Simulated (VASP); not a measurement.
Method: PBE GGA, VASP's PBE PAW potentials (set 64) (plane waves; VASP).

VASP ran on this input.

KPOINTS:
```
kpoints
0
G
  6 6 1
0 0 0
```

### POSCAR
```
Os16
1
    5.5108435923     0.0000000000     0.0000000000
    2.7554223008     4.7725307101     0.0000000000
    0.0000000000     0.0000000000    20.5823898804
Os
16
Direct
  0.8333330000   0.3333330000   0.3445163856
  0.3333330000   0.3333330000   0.3445163856
  0.8333330000   0.8333330000   0.3445163856
  0.3333330000   0.8333330000   0.3445163856
  0.0000000000   0.0000000000   0.4471716187
  0.5000000000   0.0000000000   0.4471716187
  0.0000000000   0.5000000000   0.4471716187
  0.5000000000   0.5000000000   0.4471716187
  0.8333330000   0.3333330000   0.5528283813
  0.3333330000   0.3333330000   0.5528283813
  0.8333330000   0.8333330000   0.5528283813
  0.3333330000   0.8333330000   0.5528283813
  0.0000000000   0.0000000000   0.6554836144
  0.5000000000   1.0000000000   0.6554836144
  0.0000000000   0.5000000000   0.6554836144
  0.5000000000   0.5000000000   0.6554836144
```

**INCAR**
```
ALGO = Normal
NELM = 100   # most electronic steps
LREAL = .FALSE.   # projection in real space or not
LASPH = .TRUE.   # aspherical one-centre terms
ENCUT = 400
ISMEAR = 1
DIPOL = 0.5 0.5 0.5
SYSTEM = Os16
LMAXMIX = 6   # l cut-off of mixed one-centre charges
IDIPOL = 3
LWAVE = .FALSE.
EDIFF = 1E-6   # SCF stop (eV)
LDIPOL = .TRUE.
LVHAR = .TRUE.
PREC = Normal
LCHARG = .FALSE.
NELMIN = 4
GGA = PE   # PBE
SIGMA = 0.1   # width (eV)
LORBIT = 11   # lm-projected
```

POTCAR, in this order: Os (PBE.64 set). Program: vasp_std. Read from the step before: WAVECAR.

Task: What will the output report for the number of irreducible k-points (NKPTS), largest plane-wave count, number of space-group operations, FFT grid (NGX, NGY, NGZ)?

Result: 
| Quantity | Value |
|---|---|
| number of irreducible k-points (NKPTS) | 7 |
| largest plane-wave count | 9871 |
| number of space-group operations | 12 |
| FFT grid (NGX, NGY, NGZ) | 28 × 28 × 108 |

The cell is a thin slab with vacuum, built from Os (hcp): (001) face.
